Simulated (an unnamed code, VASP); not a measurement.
# Cross-check of CsSnH3 between VASP and the unnamed code, part 2 of 2

Wanted: the spread between two codes on one cell, functional and k mesh. The cell is generated by rule, not measured, and may not be a known phase. The cell is taken from a series of runs on this material, whose earlier steps may have relaxed, scaled, displaced or heated it; both programs get it as it stands.

VASP 6.6.1 and the unnamed code.

So far: Set-up; VASP: relaxation of cell and atoms, LDA.

The structure was built from a prototype and need not be the compound's stable phase.

## Step 3: unnamed code: relaxation of cell and atoms, LDA

Level of this step: the unnamed code beside VASP: Kohn-Sham DFT, plane waves, LDA (unnamed code).

Unnamed-code runs on norm-conserving files, of PseudoDojo where its log says so.

The same cell, functional (in two slightly different forms), mesh and smearing now go to the unnamed code, which takes its cutoff from its data sets.

input.yaml

```yaml
crystal:
  lattice:
    - [4.3473203898, 0.0, 0.0]
    - [0.0, 4.3473203898, 0.0]
    - [0.0, 0.0, 4.3473203898]
  atoms:
    - { symbol: Cs, position: [0.0, 0.0, 0.0] }
    - { symbol: Sn, position: [0.5, 0.5, 0.5] }
    - { symbol: H, position: [0.5, 0.5, 0.0] }
    - { symbol: H, position: [0.5, 0.0, 0.5] }
    - { symbol: H, position: [0.0, 0.5, 0.5] }
kpoints:
  mp_grid: { grid: [6, 6, 6] }
hamiltonian:
  xc: lda
  pseudopotentials: { kind: nc, accuracy: standard }
scf:
  occupations: { method: gaussian, width: 0.1 }
output:
  forces: true
  stress: true
  eigenvalues: true
relax:
  adjacent_minimum: "off"
  f_tol: 0.003
  max_steps: 80
  cell: { stress_tol: 0.03 }
```

Started as:

```sh
$ dft run input.yaml --threads 4 --pin off --max-ram 8192MiB --backend cpu --events-out ev --progress --plain --runs-dir out
```

Log:

```text
Engine: dft, aarch64-unknown-linux-gnu
Pseudopotentials: kind: nc
Pseudopotential: Cs, nc, valence charge 9, recommended cutoff 653.07327 eV (normal), Cs.nc.paw (PseudoDojo's, or run here from an input of PseudoDojo's; its table is named by hamiltonian.pseudopotentials.accuracy)
Pseudopotential: Sn, nc, valence charge 14, recommended cutoff 979.609905 eV (normal), Sn.nc.paw (PseudoDojo's, or run here from an input of PseudoDojo's; its table is named by hamiltonian.pseudopotentials.accuracy)
Pseudopotential: H, nc, valence charge 1, recommended cutoff 1006.821291 eV (normal), H.nc.paw (PseudoDojo's, or run here from an input of PseudoDojo's; its table is named by hamiltonian.pseudopotentials.accuracy)
Functional definition: SPW92
  exchange = slater_x
  correlation = pw_c
Crystal: 5 atoms, lattice volume = 82.161 Å³
Basis set: ecut = 1006.821291 eV, 6031 PW (Γ)
Bands: 18, of which v1, the nominal top of the filled ones, is band 13 counted from 1 (12 counted from 0)
Symmetry: 48 space group operations
Space group: Pm-3m (ITA 221), of the structure as read, at distance tolerance 4.3e-5 Å
k-points: 20 of 216
Non-local potential: Cs, projectors of the file, l = 0: 2, l = 1: 2, l = 2: 2, l = 3: 2
Non-local potential: Sn, projectors of the file, l = 0: 2, l = 1: 2, l = 2: 2
Non-local potential: H, projectors of the file, l = 0: 2, l = 1: 1
Initial density: superposition of atomic densities (chi_scale 0.1, normalization cell, long waves kept (reshape's long-wave potential 0.00 eV rms))
Initial wavefunctions: pseudopotential atomic-orbital guess
Functional: x = slater, c = lda
SCF iter   1: F=—  HF=-2823.995736 eV  |F-HF|=—  |Δ(HF+E_count)|=         —  Δρ=5.18e-2  dr2=2.80e0  ethr=3.10e-3  ⟨swp⟩=7.1  Hψ=2392  notcnv=0
preconditioner: auto → Resta (q_TF=auto, 2.252 Å⁻¹)  ε∞=2.8  [insulator: Δε(μ)=0.173 eV  Ē_g=15.042 eV  σ=0.100 eV  W_gap=0.51  n_scr=18 (ndim 8)  ℏωp=20.1 eV  f_vac=0.000  D(μ)=1.38/eV (n_scr^D=6)  ε∞_Penn≈2.8]
SCF iter   2: F=—  HF=-2822.990103 eV  |F-HF|=—  |Δ(HF+E_count)|=    1.01e0  Δρ=1.85e-2  dr2=4.05e-1  ethr=3.10e-3  ⟨swp⟩=2.9  Hψ=874  notcnv=0  defer=14
preconditioner: auto → Kerker (q_TF=auto, 2.252 Å⁻¹)  [metal: Δε(μ)=0.135 eV  Ē_g=10.037 eV  σ=0.100 eV  W_gap=0.48  n_scr=18 (ndim 8)  ℏωp=15.3 eV  f_vac=0.000  D(μ)=1.57/eV (n_scr^D=6)]
SCF iter   3: F=—  HF=-2822.835420 eV  |F-HF|=—  |Δ(HF+E_count)|=   1.55e-1  Δρ=3.78e-3  dr2=5.65e-3  ethr=1.56e-3  ⟨swp⟩=3.5  Hψ=641  notcnv=0  defer=14
SCF iter   4: F=—  HF=-2822.836092 eV  |F-HF|=—  |Δ(HF+E_count)|=   6.72e-4  Δρ=9.35e-4  dr2=6.23e-4  ethr=2.17e-5  ⟨swp⟩=2.0  Hψ=601  notcnv=0  defer=11
SCF iter   5: F=—  HF=-2822.836193 eV  |F-HF|=—  |Δ(HF+E_count)|=   1.01e-4  Δρ=1.97e-4  dr2=2.63e-5  ethr=2.40e-6  ⟨swp⟩=2.3  Hψ=555  notcnv=0  defer=11
SCF iter   6: F=—  HF=-2822.836162 eV  |F-HF|=—  |Δ(HF+E_count)|=   3.02e-5  Δρ=4.40e-5  dr2=1.32e-6  ethr=1.01e-7  ⟨swp⟩=2.6  Hψ=600  notcnv=0  defer=11
SCF iter   7: F=-2822.836162 eV  HF=-2822.836162 eV  |F-HF|=2.63e-8  |Δ(HF+E_count)|=   9.24e-8  Δρ=6.88e-6  dr2=6.58e-8  ethr=3.85e-10  ⟨swp⟩=12.5  Hψ=2357  notcnv=0
SCF 1 converged in 7 iterations: F = -2822.836162 eV  dr2 = 6.58e-8
relax step   1: F+E_penalty+E_count = -2822.83616222 eV  Δ(F+E_penalty+E_count) = +0.000e0 eV  max|allowed force component| = 3.096e-28 eV/Å  Δτ_max = 0.0000 Å  P = -0.012 GPa  Ω = 82.161 Å³  (7 SCF iters, dr2 threshold 1.00e-7 eV, accepted)
Initial density: handed on by an earlier stage of this run
Initial wavefunctions: pseudopotential atomic-orbital guess (no wavefunctions were taken with the density)
iter 1 solved again at ethr=5.67e-8 eV; its pass at ethr=3.10e-3 eV (dr2=1.47e-5 eV) is discarded
SCF iter   1: F=—  HF=-2822.836201 eV  |F-HF|=—  |Δ(HF+E_count)|=         —  Δρ=6.78e-6  dr2=6.47e-8  ethr=5.67e-8  ⟨swp⟩=4.2  Hψ=3567  notcnv=0
preconditioner: auto → Kerker (q_TF=auto, 2.252 Å⁻¹)  [metal: Δε(μ)=0.014 eV  Ē_g=9.967 eV  σ=0.100 eV  W_gap=0.08  n_scr=18 (ndim 8)  ℏωp=15.3 eV  f_vac=0.000  D(μ)=2.37/eV (n_scr^D=18)]
SCF iter   2: F=—  HF=-2822.836162 eV  |F-HF|=—  |Δ(HF+E_count)|=   3.85e-5  Δρ=4.67e-6  dr2=3.62e-8  ethr=2.49e-10  ⟨swp⟩=2.5  Hψ=632  notcnv=0
SCF iter   3: F=—  HF=-2822.836162 eV  |F-HF|=—  |Δ(HF+E_count)|=   7.18e-9  Δρ=9.92e-7  dr2=1.43e-9  ethr=1.39e-10  ⟨swp⟩=1.9  Hψ=433  notcnv=0
SCF iter   4: F=—  HF=-2822.836162 eV  |F-HF|=—  |Δ(HF+E_count)|=  3.06e-10  Δρ=3.96e-7  dr2=1.57e-10  ethr=5.51e-12  ⟨swp⟩=1.9  Hψ=448  notcnv=0
SCF iter   5: F=-2822.836162 eV  HF=-2822.836162 eV  |F-HF|=9.09e-13  |Δ(HF+E_count)|=  9.09e-12  Δρ=8.72e-8  dr2=3.44e-12  ethr=1.00e-12  ⟨swp⟩=8.1  Hψ=2625  notcnv=0
SCF 2 converged in 5 iterations: F = -2822.836162 eV  dr2 = 3.44e-12
relax step   2: F+E_penalty+E_count = -2822.83616223 eV  Δ(F+E_penalty+E_count) = -1.364e-8 eV  max|allowed force component| = 2.553e-28 eV/Å  Δτ_max = 0.0000 Å  P = -0.012 GPa  Ω = 82.161 Å³  stress off target by 1.20e-2 GPa  SCF on the basis re-selected at this cell (its energy is not comparable with the rows above)  (5 SCF iters)
basis re-selected at this cell: Δ(F+E_penalty+E_count) = -1.364e-8 eV, ΔP = +0.000 GPa vs the last step (what re-selecting the basis moved, of the pressure what is left beyond the Pulay correction that the steps carried, after the strain that the cell walked since its last selection, with what the two solves' SCF thresholds leave and, on support functions, any second-order correction that the steps lacked; it is no m [...]
SCF converged after 5 iterations
Free energy (F): -2822.836162 eV
Harris-Foulkes:  -2822.836162 eV  (|F-HF|=9.09e-13)
Internal energy: -2822.824297 eV  (E = F + TS)
E sigma→0 (E₀):  -2822.830229 eV
Entropy (-TS):   -0.011866 eV (-2.373 meV/atom)
Fermi energy:    7.886141 eV
--- Per-component energies (eV) ---
  E_band       = -149.922840
  E_kinetic    = 1457.680492
  E_local      = -1885.055417  (includes V_loc(G=0)·N_el)
  E_nonlocal   = -519.002232
  E_hartree    = 650.851905
  E_xc         = -805.661677
  E_vxc        = -505.249519  (∫ρ·V_xc dr)
  E_ewald      = -1721.637368
  E_smearing   = -0.011866  (= −TS)
  E_closure    = -0.000000  (closes the sum)
  Σ components = -2822.836162   (vs F -2822.836162, Δ=0.00e0)
--- Forces (eV/Å), atoms counted from 1 ---
  atom   1  Cs     0.00000000     0.00000000    -0.00000000
  atom   2  Sn     0.00000000     0.00000000     0.00000000
  atom   3  H      0.00000000     0.00000000    -0.00000000
  atom   4  H     -0.00000000    -0.00000000     0.00000000
  atom   5  H      0.00000000     0.00000000    -0.00000000
  max |Σ_I F_I| component: 3.22e-28 eV/Å
--- Stress (GPa, compression-positive) ---
       -0.011976       0.000000       0.000000
       -0.000000      -0.011976      -0.000000
        0.000000      -0.000000      -0.011976
  P = ⅓ Tr σ = -0.0120 GPa (-0.120 kbar)
--- Band table (eV; the first three rows and the last of 20) ---
  k-point 0: bands = [... 9 lower, -1.3440, 4.9473, 4.9473, 8.3257, 8.3257, 8.3257, 10.3396, 12.2433, ... 1 higher]
  k-point 1: bands = [... 9 lower, -0.8347, 4.3315, 5.0427, 8.1724, 8.1724, 8.2273, 11.4588, 11.5696, ... 1 higher]
  k-point 2: bands = [... 9 lower, -0.0691, 3.0043, 5.2596, 7.8615, 7.8615, 8.8758, 10.3769, 12.8614, ... 1 higher]
  k-point 19: bands = [... 9 lower, 1.0416, 2.3285, 2.3285, 2.3285, 12.6122, 12.6122, 12.6122, 14.5331, ... 1 higher]
--- Relaxed structure (1 steps of the walk, 1 accepted, 1 SCFs on fresh bases) ---
  F+E_penalty+E_count = -2822.83616223 eV   max|allowed force component| = 2.553e-28 eV/Å   (the final SCF, on the basis selected at the relaxed cell)
  cell:  # Å, volume = 82.1609 Å³
    - [4.3473203898, 0.0, 0.0]
    - [0.0, 4.3473203898, 0.0]
    - [0.0, 0.0, 4.3473203898]
  atoms:
    - { symbol: Cs, position: [0.0, 0.0, 0.0] }
    - { symbol: Sn, position: [0.5, 0.5, 0.5] }
    - { symbol: H, position: [0.5, 0.5, 0.0] }
    - { symbol: H, position: [0.5, 0.0, 0.5] }
    - { symbol: H, position: [0.0, 0.5, 0.5] }
```

The job ended after 3.4 s (4 threads of Arm Neoverse V1, shared host; peak memory 0.48 GiB).

The column dr2 measures how far the density is from self-consistency, as an energy; F and HF (Harris–Foulkes) agree once it is small.

## Step 4: Comparison

Known differences besides the potentials themselves: the two LDA forms differ slightly; the cutoff is 1006.82 eV in the unnamed code and 600 eV in VASP; VASP's log shows a relativistic correction to its local exchange, the unnamed code's none; the unnamed code adds a Pulay correction to the stress that steers its cell, VASP none. Total energies have different zeros and are not compared.

Both answers:

```csv
quantity,unnamed code,VASP,difference
volume (Å³),82.16,82.52,-0.44 %
"edge a after relaxation, in the typed setting (Å)",4.347,4.354,-0.15 %
```

## Step 5: Outcome

```
difference in volume (relaxation of cell and atoms, LDA) : -0.44 %
```

In words: The difference in volume is -0.44 % (relaxation of cell and atoms, LDA), within the 1.2 % picked in this series as the mark of a large difference, as far as the stopping tolerances let one tell. How closely two codes agree says nothing of how well the functional describes the real material.

[Lines on the potential files, build, host, timing and source positions are cut from VASP's logs without a mark.]

[Logs are printed without paths, hosts, clocks, repeated set-up lines and the standing remarks that a program may print on its own settings, such as how far it seeks lower states.]

[Hosts, paths, dates, database ids (printed as entryN), source tags and the programs' standing remarks are cut or masked in the printed files.]

[VASP runs that did not converge can be left out without a line of their own.]
